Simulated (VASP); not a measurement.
Here is the system:

```
SrZn2Sb2
1.0
    4.51286     0.00000     0.00000
   -2.25643     3.90825     0.00000
    0.00000     0.00000     7.73990
Sr Zn Sb
1 2 2
Cartesian
  0.00000   0.00000   0.00000
  2.25643   1.30275   2.83396
  0.00000   2.60550   4.90594
  0.00000   2.60550   2.10548
  2.25643   1.30275   5.63442
```

Level of theory: PBE GGA with D3 dispersion (zero damping), VASP's PBE PAW potentials (set 64) (plane waves; VASP). Settings: 400 eV cut-off, 7×7×4 Γ-centred mesh, first-order Methfessel-Paxton smearing of 0.10 eV, potentials Sr_sv Zn Sb.

Question: Which forces act on the atoms, in eV/Å?

Answer: 
```
atom     Fx     Fy      Fz
----  -----  -----  ------
Sr1   0.000  0.000   0.000
Zn2   0.000  0.000  -0.008
Zn3   0.000  0.000   0.008
Sb4   0.000  0.000  -0.126
Sb5   0.000  0.000   0.126
```

Question: Give the stress tensor in GPa (positive for a compressed cell).

Answer: 
```
-0.12   0.00   0.00
 0.00  -0.12   0.00
 0.00   0.00  -0.61
```
The pressure is its mean diagonal, -0.28 GPa.

The structure comes from a computed database's SrZn2Sb2 entry (P-3m1); how it stands against other phases isn't given here. The cell was not relaxed at this level. The run is one of a series of settings (IVDW = 11 against the base run), some of them coarse on purpose.
